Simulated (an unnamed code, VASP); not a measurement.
# ZrRhS3: VASP beside the unnamed code, part 2 of 2

One calculation is typed for both programs; each brings its own data sets. How far apart do they land? The cell is taken from a series of runs on this material, whose earlier steps may have relaxed, scaled, displaced or heated it; both programs get it as it stands.

VASP 6.6.1 and the unnamed code.

So far: Set-up; VASP: relaxation of cell and atoms, PBEsol.

## Step 3: unnamed code: relaxation of cell and atoms, PBEsol

Level of this step: the unnamed code beside VASP: Kohn-Sham DFT, plane waves, PBEsol (unnamed code).

The unnamed code runs on its PAW soft_1 files.

The same cell, functional, mesh and smearing now go to the unnamed code, which takes its cutoff from its data sets.

input.yaml reads:

```yaml
crystal:
  lattice:
    - [4.456, 0.0, 0.0]
    - [0.0, 4.456, 0.0]
    - [0.0, 0.0, 4.456]
  atoms:
    - { symbol: Rh, position: [0.0, 0.0, 0.0] }
    - { symbol: Zr, position: [0.5, 0.5, 0.5] }
    - { symbol: S, position: [0.5, 0.0, 0.0] }
    - { symbol: S, position: [0.0, 0.5, 0.0] }
    - { symbol: S, position: [0.0, 0.0, 0.5] }
kpoints:
  mp_grid: { grid: [6, 6, 6] }
scf:
  occupations: { method: fermi_dirac, width: 0.05 }
hamiltonian:
  xc: pbesol
  pseudopotentials: { kind: paw, paw: { folder: soft_1 }, xc_functional: pbe }
relax:
  f_tol: 0.015
  max_steps: 70
  cell: {}
output:
  forces: true
  stress: true
```

Run with:

```console
> dft run input.yaml --threads 4 --pin off --max-ram 8192MiB --backend cpu --events-out ev --progress --plain --runs-dir out
```

Numbers of over 12 decimals in the logs are rounded to 6 here.

Output:

```text
Engine: dft, x86_64-unknown-linux-gnu
Pseudopotentials: kind: paw
Pseudopotential: Rh, paw, valence charge 17, recommended cutoff 420 eV (normal), soft_1/Rh.paw
Pseudopotential: Zr, paw, valence charge 12, recommended cutoff 420 eV (normal), soft_1/Zr.paw
Pseudopotential: S, paw, valence charge 6, recommended cutoff 420 eV (normal), soft_1/S.paw
Functional definition: PBEsol
  exchange = pbesol_x
  correlation = pbesol_c
Crystal: 5 atoms, lattice volume = 88.478 Å³
Basis set: ecut = 420 eV, 1743 PW (Γ), exchange–correlation on 60×60×60 points (8 copies of the dense FFT grid, shifted against one another)
Bands: 29, of which v1, the nominal top of the filled ones, is band 24 counted from 1 (23 counted from 0)
Symmetry: 48 space group operations
Space group: Pm-3m (ITA 221), of the structure as read, at distance tolerance 4.5e-5 Å
k-points: 20 of 216
Non-local potential: Rh, projectors of the file, l = 0: 3, l = 1: 2, l = 2: 2, l = 3: 1
Non-local potential: Zr, projectors of the file, l = 0: 3, l = 1: 2, l = 2: 2, l = 3: 1
Non-local potential: S, projectors of the file, l = 0: 2, l = 1: 2, l = 2: 1
PAW form: soft (Blöchl's): semilocal exchange-correlation on the pseudo side does not see the compensation charge
PAW frozen core: Rh, regenerated for the run's functional, and the local potential with it (the file was generated under x = pbe(κ = 0.804, μ = 0.219515), c = pbe(β = 0.066725))
PAW frozen core: Zr, regenerated for the run's functional, and the local potential with it (the file was generated under x = pbe(κ = 0.804, μ = 0.219515), c = pbe(β = 0.066725))
PAW frozen core: S, regenerated for the run's functional, and the local potential with it (the file was generated under x = pbe(κ = 0.804, μ = 0.219515), c = pbe(β = 0.066725))
PAW one-centre angular grid: Rh, 590 points (default); XC on 64 Gauss nodes
PAW one-centre angular grid: Zr, 590 points (default); XC on 64 Gauss nodes
PAW one-centre angular grid: S, 110 points (default); XC on 64 Gauss nodes
Initial density: superposition of atomic densities (chi_scale 0.1, normalization cell, long waves kept (reshape's long-wave potential 0.00 eV rms))
Initial wavefunctions: pseudopotential atomic-orbital guess
Functional: x = pbesol(κ = 0.804, μ = 0.123457), c = pbesol(β = 0.046)
SCF iter   1: F=—  HF=-13126.886418 eV  |F-HF|=—  |Δ(HF+E_count)|=         —  Δρ=1.90e-1  dr2=7.93e1  ethr=3.10e-3  ⟨swp⟩=7.5  Hψ=5999  notcnv=0  defer=5
automatic band count: the SCF goes on with 34 bands, as 29 were too few: the levels above may hold too much charge
preconditioner: auto → Kerker (q_TF=auto, 2.455 Å⁻¹)  [metal: Δε(μ)=0.034 eV  Ē_g=8.431 eV  σ=0.050 eV  W_gap=0.17  n_scr=26 (ndim 8)  ℏωp=22.0 eV  f_vac=0.000  D(μ)=7.16/eV (n_scr^D=80)]
SCF iter   2: F=—  HF=-13124.191662 eV  |F-HF|=—  |Δ(HF+E_count)|=    2.69e0  Δρ=9.18e-2  dr2=1.84e1  ethr=3.10e-3  ⟨swp⟩=2.8  Hψ=1213  notcnv=0  defer=34
SCF iter   3: F=—  HF=-13123.290897 eV  |F-HF|=—  |Δ(HF+E_count)|=   9.01e-1  Δρ=2.06e-2  dr2=1.01e0  ethr=3.10e-3  ⟨swp⟩=2.0  Hψ=1003  notcnv=0  defer=33
SCF iter   4: F=—  HF=-13123.208937 eV  |F-HF|=—  |Δ(HF+E_count)|=   8.20e-2  Δρ=7.39e-3  dr2=1.26e-1  ethr=2.15e-3  ⟨swp⟩=1.1  Hψ=844  notcnv=0  defer=32
SCF iter   5: F=—  HF=-13123.195842 eV  |F-HF|=—  |Δ(HF+E_count)|=   1.31e-2  Δρ=2.04e-3  dr2=1.10e-2  ethr=2.69e-4  ⟨swp⟩=2.0  Hψ=731  notcnv=0  defer=43
SCF iter   6: F=—  HF=-13123.195117 eV  |F-HF|=—  |Δ(HF+E_count)|=   7.25e-4  Δρ=7.62e-4  dr2=1.47e-3  ethr=2.35e-5  ⟨swp⟩=1.9  Hψ=721  notcnv=0  defer=43
SCF iter   7: F=—  HF=-13123.195043 eV  |F-HF|=—  |Δ(HF+E_count)|=   7.41e-5  Δρ=2.64e-4  dr2=1.85e-4  ethr=3.12e-6  ⟨swp⟩=1.8  Hψ=721  notcnv=0  defer=43
SCF iter   8: F=—  HF=-13123.195026 eV  |F-HF|=—  |Δ(HF+E_count)|=   1.61e-5  Δρ=7.47e-5  dr2=1.18e-5  ethr=3.94e-7  ⟨swp⟩=1.6  Hψ=667  notcnv=0  defer=43
SCF iter   9: F=—  HF=-13123.195152 eV  |F-HF|=—  |Δ(HF+E_count)|=   1.26e-4  Δρ=2.42e-5  dr2=1.48e-6  ethr=2.50e-8  ⟨swp⟩=2.0  Hψ=912  notcnv=0  defer=43
SCF iter  10: F=-13123.195152 eV  HF=-13123.195152 eV  |F-HF|=1.53e-9  |Δ(HF+E_count)|=   1.32e-7  Δρ=1.57e-6  dr2=3.31e-9  ethr=2.13e-10  ⟨swp⟩=4.0  Hψ=2601  notcnv=0
SCF 1 converged in 10 iterations: F = -13123.195152 eV  dr2 = 3.31e-9
  greatest PAW one-centre occupation: 0.999 electrons in one spin orbital (limit 2), on the Rh atom at site 0 (counted from 0), in its partial waves of l = 0
relax step   1: F+E_penalty+E_count = -13123.19515195 eV  Δ(F+E_penalty+E_count) = +0.000e0 eV  max|allowed force component| = 2.522e-29 eV/Å  Δτ_max = 0.0000 Å  P = +4.009 GPa  Ω = 88.478 Å³  (10 SCF iters, dr2 threshold 1.00e-7 eV, accepted)
[...]
relax step   2: F+E_penalty+E_count = -13123.22617348 eV  Δ(F+E_penalty+E_count) = -3.102e-2 eV  max|allowed force component| = 2.616e-30 eV/Å  Δτ_max = 0.0000 Å  P = -0.200 GPa  Ω = 91.250 Å³  energy of the carried Pulay correction = -9.032e-4 eV  (6 SCF iters, dr2 threshold 5.00e-7 eV, accepted)
[...]
relax step   3: F+E_penalty+E_count = -13123.22630557 eV  Δ(F+E_penalty+E_count) = -1.321e-4 eV  max|allowed force component| = 2.919e-30 eV/Å  Δτ_max = 0.0000 Å  P = -0.010 GPa  Ω = 91.114 Å³  energy of the carried Pulay correction = -8.597e-4 eV  (6 SCF iters, dr2 threshold 9.95e-8 eV, accepted)
[...]
relax step   4: F+E_penalty+E_count = -13123.22718774 eV  Δ(F+E_penalty+E_count) = -8.822e-4 eV  max|allowed force component| = 3.011e-30 eV/Å  Δτ_max = 0.0000 Å  P = -0.007 GPa  Ω = 91.114 Å³  stress off target by 7.44e-3 GPa  SCF on the basis re-selected at this cell (its energy is not comparable with the rows above)  (6 SCF iters)
basis re-selected at this cell: Δ(F+E_penalty+E_count) = -8.822e-4 eV, ΔP = +0.003 GPa vs the last step (what re-selecting the basis moved, of the pressure what is left beyond the Pulay correction that the steps carried, after the strain that the cell walked since its last selection, with what the two solves' SCF thresholds leave and, on support functions, any second-order correction that the steps lacked; it is no measure of the basis error at this ecutwfc). The dense FFT grid was sized anew with the basis: this SCF ran on 32×32×32 points, the steps before it on 30×30×30, so part of this shift can come from that change (see relax.cell in the input reference). [rest of the remark cut]
SCF converged after 6 iterations
Free energy (F): -13123.227188 eV
Harris-Foulkes:  -13123.227188 eV  (|F-HF|=2.36e-11)
Internal energy: -13123.213847 eV  (E = F + TS)
E sigma→0 (E₀):  -13123.220518 eV
Entropy (-TS):   -0.013340 eV (-2.668 meV/atom)
Fermi energy:    11.756920 eV
--- Per-component energies (eV) ---
  E_band       = -324.753200
  E_kinetic    = 1172.890165
  E_local      = -3629.595350  (includes V_loc(G=0)·N_el)
  E_nonlocal   = 482.436524
  E_hartree    = 1374.137229
  E_xc         = -618.255222
  E_vxc        = -682.814952  (∫ρ·V_xc dr)
  E_paw        = -8228.040295  (= ΣΔE_a)
  E_vpaw       = -415.944283  (= ΣTr[D̂ρ^β])
  E_aug_tail   = -0.000010  (compensation charges beyond the density's cutoff)
  E_ewald      = -3677.414659
  E_core_change = 0.627770  (= ΣΔE_core)
  E_smearing   = -0.013340  (= −TS)
  E_closure    = -0.000000  (closes the sum)
  Σ components = -13123.227188   (vs F -13123.227188, Δ=0.00e0)
--- Forces (eV/Å), atoms counted from 1 ---
  atom   1  Rh     0.00000000    -0.00000000     0.00000000
  atom   2  Zr    -0.00000000     0.00000000     0.00000000
  atom   3  S      0.00000000     0.00000000    -0.00000000
  atom   4  S      0.00000000    -0.00000000    -0.00000000
  atom   5  S      0.00000000    -0.00000000    -0.00000000
  max |Σ_I F_I| component: 1.77e-30 eV/Å
--- Stress (GPa, compression-positive) ---
       -0.007443       0.000000       0.000000
        0.000000      -0.007443       0.000000
        0.000000       0.000000      -0.007443
  P = ⅓ Tr σ = -0.0074 GPa (-0.074 kbar)
--- Relaxed structure (3 steps of the walk, 3 accepted, 1 SCFs on fresh bases) ---
  F+E_penalty+E_count = -13123.22718774 eV   max|allowed force component| = 3.011e-30 eV/Å   (the final SCF, on the basis selected at the relaxed cell)
  cell:  # Å, volume = 91.1145 Å³
    - [4.499827, 0, 0]
    - [0, 4.499827, 0]
    - [0, 0, 4.499827]
  atoms:
    - { symbol: Rh, position: [0, 0, 0] }
    - { symbol: Zr, position: [0.5, 0.5, 0.5] }
    - { symbol: S, position: [0.5, 0, 0] }
    - { symbol: S, position: [0, 0.5, 0] }
    - { symbol: S, position: [0, 0, 0.5] }
```

It took 4.3 s on 4 threads of Intel Xeon at 2.60GHz (Ice Lake), shared host; peak memory 0.5 GiB.

## Step 4: Comparison

Known differences besides the potentials themselves: the data sets hold 47 valence electrons in the unnamed code (on its PAW soft_1 files) and 45 in VASP; the cutoff is 420 eV in the unnamed code and 600 eV in VASP; the unnamed code makes its cores anew for this functional, VASP keeps those of its PBE data sets; the unnamed code adds a Pulay correction to the stress that steers its cell, VASP none. Total energies have different zeros and are not compared.

Both answers:

```tsv
quantity	unnamed code	VASP	difference
volume (Å³)	91.11	91.06	+0.06 %
edge a after relaxation, in the typed setting (Å)	4.500	4.499	+0.02 %
```

## Step 5: Results

| Property | Result |
| --- | --- |
| difference in volume (relaxation of cell and atoms, PBEsol) | 0.056 % |

**Reading.** The difference in volume is 0.056 % (relaxation of cell and atoms, PBEsol), within the 1.2 % picked in this series as the mark of a large difference, as far as the stopping tolerances let one tell. The data sets hold unlike numbers of valence electrons (47 in the unnamed code and 45 in VASP), so part of the differences may come from the potentials. How closely two codes agree says nothing of how well the functional describes the real material.

[Lines on the potential files, build, host, timing and source positions are cut from VASP's logs without a mark.]

[Logs are printed without paths, hosts, clocks, repeated set-up lines and the standing remarks that a program may print on its own settings, such as how far it seeks lower states.]

[Hosts, paths, dates, database ids (printed as entryN), source tags and the programs' standing remarks are cut or masked in the printed files.]

[VASP runs that did not converge can be left out without a line of their own.]
